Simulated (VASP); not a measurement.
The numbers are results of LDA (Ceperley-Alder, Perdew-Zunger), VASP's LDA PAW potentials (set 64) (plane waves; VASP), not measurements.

Input for VASP

File KPOINTS:
```
k-points along high-symmetry lines
15
Line-mode
Reciprocal
  0.000000   0.000000   0.000000 ! GAMMA
  0.500000   0.000000   0.500000 ! X

  0.500000   0.000000   0.500000 ! X
  0.625000   0.250000   0.625000 ! U

  0.375000   0.375000   0.750000 ! K
  0.000000   0.000000   0.000000 ! GAMMA

  0.000000   0.000000   0.000000 ! GAMMA
  0.500000   0.500000   0.500000 ! L

  0.500000   0.500000   0.500000 ! L
  0.500000   0.250000   0.750000 ! W

  0.500000   0.250000   0.750000 ! W
  0.500000   0.000000   0.500000 ! X
```

**POSCAR**
```
SnTe
1.0
  0.0000000000   3.1173157275   3.1173157275
  3.1173157275   0.0000000000   3.1173157275
  3.1173157275   3.1173157275   0.0000000000
Sn Te
1 1
Cart
  0.0000000000   0.0000000000   0.0000000000
  3.1173157275   3.1173157275   3.1173157275
```

INCAR:
```
! general
SYSTEM   =  SnTe
PREC     =  Accurate
ENCUT    =  400   ! plane-wave cut-off (eV)
LREAL    =  F
LASPH    =  T   ! aspherical one-centre terms
ICHARG   =  11   ! fixed density

! electronic loop
EDIFF    =  1E-7
NELM     =  100   ! most electronic steps
ALGO     =  Normal   ! blocked Davidson
LMAXMIX  =  4   ! l cut-off of mixed one-centre charges

! smearing
ISMEAR   =  0   ! Gaussian
SIGMA    =  0.05   ! width (eV)

! output
LWAVE    =  F
LCHARG   =  F
LORBIT   =  11   ! lm-projected
```

POTCAR, in this order: Sn_d Te (LDA.64 set). Program: vasp_std. Read from the step before: CHGCAR.

What VASP printed:

OSZICAR:
```
       N       E                     dE             d eps       ncg     rms          rms(c)
DAV:   1     0.113050276988E+03    0.11305E+03   -0.85997E+03  2538   0.141E+03
DAV:   2     0.700617643237E+00   -0.11235E+03   -0.11038E+03  2676   0.333E+02
DAV:   3    -0.879139593248E+01   -0.94920E+01   -0.92388E+01  3228   0.930E+01
DAV:   4    -0.905111560586E+01   -0.25972E+00   -0.25943E+00  3092   0.167E+01
DAV:   5    -0.906107799042E+01   -0.99624E-02   -0.99621E-02  3658   0.299E+00
DAV:   6    -0.906136154131E+01   -0.28355E-03   -0.28355E-03  3360   0.400E-01
DAV:   7    -0.906136520491E+01   -0.36636E-05   -0.36640E-05  3690   0.476E-02
DAV:   8    -0.906136525035E+01   -0.45434E-07   -0.44330E-07  3010   0.523E-03
   1 F= -.90613653E+01 E0= -.90611451E+01  d E =-.440297E-03
```

OUTCAR:
```
 val. band max:        7.0768544859   @ k =   0.5000   0.5000   0.5000

 cond. band min:       7.1596018873   @ k =   0.5000   0.4821   0.5179



 k-point     1 :       0.0000    0.0000    0.0000
  band No.  band energies     occupation
      1     -14.6664      2.00000
      2     -14.6664      2.00000
      3     -14.6552      2.00000
      4     -14.6552      2.00000
      5     -14.6552      2.00000
      6      -5.9121      2.00000
      7       2.4834      2.00000
      8       4.9379      2.00000
      9       4.9379      2.00000
     10       4.9379      2.00000
     11      10.5007      0.00000
     12      10.5007      0.00000
     13      10.5007      0.00000
     14      11.8683      0.00000

 k-point     2 :       0.0357    0.0000    0.0357
  band No.  band energies     occupation
      1     -14.6667      2.00000
      2     -14.6664      2.00000
      3     -14.6553      2.00000
      4     -14.6551      2.00000
      5     -14.6551      2.00000
      6      -5.8969      2.00000
      7       2.3819      2.00000
      8       4.9090      2.00000
      9       4.9090      2.00000
     10       5.0776      2.00000
     11      10.2321      0.00000
     12      10.5010      0.00000
     13      10.5010      0.00000
     14      11.7613      0.00000

 k-point     3 :       0.0714    0.0000    0.0714
  band No.  band energies     occupation
      1     -14.6673      2.00000
      2     -14.6661      2.00000
      3     -14.6555      2.00000
      4     -14.6547      2.00000
      5     -14.6547      2.00000
      6      -5.8515      2.00000
      7       2.1317      2.00000
      8       4.8257      2.00000
      9       4.8257      2.00000
     10       5.4367      2.00000
     11       9.6020      0.00000
     12      10.5111      0.00000
     13      10.5111      0.00000
     14      11.5055      0.00000

 k-point     4 :       0.1071    0.0000    0.1071
  band No.  band energies     occupation
      1     -14.6684      2.00000
...
```

The density is held fixed in this step, so its total energy and stress have no physical meaning. Unless said otherwise, spin-orbit coupling is left out, though it shifts the bands of the heavy elements here.

The compound is SnTe in the rock salt structure, which distorts at low temperature. It was relaxed first. The printed band edges are the extremes over the sampled k-points only. The conduction band minimum falls on the first point past L towards W, so the bands may come closer or cross between the points, and the small gap between these edges is not a converged band gap.
